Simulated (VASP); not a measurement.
Computed with PBE GGA, VASP's PBE PAW potentials (set 64) (plane waves; VASP).

Input for VASP

File POSCAR:
```
CdI2
1
    2.1683913087    -3.7557642243    -0.0000000000
    2.1683913087     3.7557642243     0.0000000000
   -0.0000000000     0.0000000000     7.5628101619
Cd I
1 2
Direct
  1.0000000000   0.0000000000   0.0000000000
  0.3333330000   0.6666670000   0.2275839450
  0.6666670000   0.3333330000   0.7724160550
```

**INCAR**
```
! general
SYSTEM  = CdI2
PREC    = Accurate
ENCUT   = 520   ! plane-wave cut-off (eV)
LREAL   = F   ! projection in real space or not
LASPH   = T

! electronic loop
EDIFF   = 1E-6   ! SCF stop (eV)
NELM    = 100   ! most electronic steps
ALGO    = Normal   ! blocked Davidson
LMAXMIX = 4

! smearing
ISMEAR  = 0   ! Gaussian
SIGMA   = 0.05   ! width (eV)

! functional
GGA     = PE

! output
LWAVE   = F
LCHARG  = T
```

### KPOINTS
```
kpoints
0
G
5 5 3
```

POTCAR, in this order: Cd I (PBE.64 set). Program: vasp_std.

Without a dispersion term in the relaxation, distances and binding between the weakly bound layers, chains or molecules are unreliable, and so is what depends on them.

### Question
Predict the energy per atom (σ→0).

### Answer

```yaml
energy per atom (σ→0): -1.848 eV/atom
```

### OSZICAR
```
...
DAV:   6    -0.557368866321E+01    0.33520E+00   -0.72540E-01   427   0.865E+00    0.499E+00
DAV:   7    -0.554490676235E+01    0.28782E-01   -0.22742E-01   491   0.308E+00    0.216E+00
DAV:   8    -0.554476973677E+01    0.13703E-03   -0.27318E-02   452   0.196E+00    0.394E-01
DAV:   9    -0.554468537826E+01    0.84359E-04   -0.30671E-03   505   0.623E-01    0.117E-01
DAV:  10    -0.554470613881E+01   -0.20761E-04   -0.38709E-04   442   0.208E-01    0.368E-02
DAV:  11    -0.554472362843E+01   -0.17490E-04   -0.42049E-05   531   0.571E-02    0.166E-02
DAV:  12    -0.554472391965E+01   -0.29122E-06   -0.24550E-06   504   0.150E-02
   1 F= -.55447239E+01 E0= -.55447239E+01  d E =-.120085E-15
```

The compound is CdI2 in the 1T layered structure. It was relaxed first, which changed the volume by +15 %.
